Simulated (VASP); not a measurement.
OSZICAR of a VASP run on PbTe (rock salt):

File OSZICAR:
```
       N       E                     dE             d eps       ncg     rms          rms(c)
DAV:   1     0.148386374362E+03    0.14839E+03   -0.88486E+03   840   0.128E+03
DAV:   2     0.343777370759E+01   -0.14495E+03   -0.14255E+03   876   0.325E+02
DAV:   3    -0.736072170628E+01   -0.10798E+02   -0.10579E+02  1110   0.945E+01
DAV:   4    -0.765616497007E+01   -0.29544E+00   -0.29523E+00  1024   0.195E+01
DAV:   5    -0.766640102990E+01   -0.10236E-01   -0.10236E-01  1080   0.317E+00    0.304E+00
DAV:   6    -0.752524453639E+01    0.14116E+00   -0.34566E-01  1106   0.453E+00    0.188E+00
DAV:   7    -0.752183741865E+01    0.34071E-02   -0.98828E-02  1048   0.175E+00    0.918E-01
DAV:   8    -0.752390818715E+01   -0.20708E-02   -0.10609E-02   894   0.120E+00    0.140E-01
DAV:   9    -0.752384176151E+01    0.66426E-04   -0.12791E-03  1252   0.392E-01    0.558E-02
DAV:  10    -0.752389879436E+01   -0.57033E-04   -0.14493E-04   852   0.893E-02    0.243E-02
DAV:  11    -0.752390755797E+01   -0.87636E-05   -0.27653E-05   980   0.438E-02    0.837E-03
DAV:  12    -0.752390783907E+01   -0.28111E-06   -0.18667E-06  1098   0.157E-02    0.705E-03
DAV:  13    -0.752390762864E+01    0.21043E-06   -0.21603E-07   890   0.331E-03    0.186E-03
DAV:  14    -0.752390761101E+01    0.17629E-07   -0.20402E-07   746   0.488E-03
   1 F= -.75239076E+01 E0= -.75239076E+01  d E =-.968255E-13
```

Question: Which electronic solver shows in the log?

Answer: It is blocked Davidson (ALGO = Normal, or the opening steps of other solvers). The INCAR had ALGO = Normal.

Question: Can the final energy be trusted as converged?

Answer: Self-consistency was reached. It stopped with EDIFF = 1E-7, NELM = 100 (PBE GGA, plane waves, VASP's PBE PAW potentials (set 64)).

The compound is PbTe in the rock salt structure. This cell was strained or had an atom moved on purpose.
